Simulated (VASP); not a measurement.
Computed with PBE GGA + U (Dudarev), VASP's PBE PAW potentials (set 64) (plane waves; VASP).

A VASP calculation is set up with these files.

File POSCAR:
```
FeO
1.0
  4.3340817815   2.1212039773   2.1212039773
  2.1212039773   4.3340817815   2.1212039773
  2.1212039773   2.1212039773   4.3340817815
Fe O
2 2
Cart
  2.1212039773   4.3340817815   2.1212039773
  4.2882448681   4.2882448681   4.2882448681
  2.1441224340   2.1441224340   2.1441224340
  6.4323673021   6.4323673021   6.4323673021
```

### KPOINTS
```
Automatic mesh
0
G
 8 8 8
0 0 0
```

### INCAR
```
# general
SYSTEM   =FeO
PREC     =Accurate
ENCUT    =520
LREAL    =.False.
LASPH    =.True.

# electronic loop
EDIFF    =1E-6
NELM     =100
ALGO     =Normal
LMAXMIX  =4

# smearing
ISMEAR   =0
SIGMA    =0.05

# functional
GGA      =PE

# spin
ISPIN    =2
MAGMOM   =2*4.0 2*0.0

# DFT+U
LDAU     =.True.
LDAUTYPE =2
LDAUL    =2 -1
LDAUU    =5.3 0
LDAUJ    =0 0
LDAUPRINT=1

# ions
IBRION   =2
NSW      =60
ISIF     =3
EDIFFG   =-0.02

# output
LWAVE    =.False.
LCHARG   =.False.
LORBIT   =10
```

POTCAR, in this order: Fe O (PBE.64 set). Program: vasp_std.

Energy and stress use the plane-wave basis of the starting cell. The moments were started parallel, and other spin orders were not tried in this run.

Q: Estimate the energy per atom (σ→0), cell moment, volume per atom, band gap (on the k-mesh).

A: 
```json
{
 "energy per atom (σ→0)": "-6.279 eV/atom",
 "cell_moment": "8.00 μB",
 "band gap (on the k-mesh)": "none (metal, semimetal or under 0.01 eV)",
 "volume_per_atom": "10.14 Å^3/atom"
}
```

OSZICAR:
```
...
DAV:   1    -0.251237894151E+02   -0.52453E-02   -0.57463E-01  5978   0.592E+00    0.645E-01
DAV:   2    -0.251200305598E+02    0.37589E-02   -0.69055E-03  6946   0.105E+00    0.385E-01
DAV:   3    -0.251190980427E+02    0.93252E-03   -0.13035E-03  7268   0.421E-01    0.236E-01
DAV:   4    -0.251194211633E+02   -0.32312E-03   -0.26177E-04  8120   0.305E-01    0.437E-02
DAV:   5    -0.251194230105E+02   -0.18472E-05   -0.44028E-05  6778   0.651E-02    0.191E-02
DAV:   6    -0.251194249505E+02   -0.19401E-05   -0.41885E-06  5904   0.290E-02    0.891E-03
DAV:   7    -0.251194250825E+02   -0.13193E-06   -0.49170E-07  3530   0.989E-03
   6 F= -.25119425E+02 E0= -.25117551E+02  d E =-.178567E-02  mag=     8.0035
```

The compound is FeO in the rock salt structure, in the rhombohedral cell used for AFM-II order, but run here with ferromagnetic (parallel) Fe moments; real FeO orders antiferromagnetically. This run relaxes it. Symmetry was kept, so distortions that lower it aren't found. The start is the result of an earlier pass. A gapless solution with U can be a metastable orbital state.
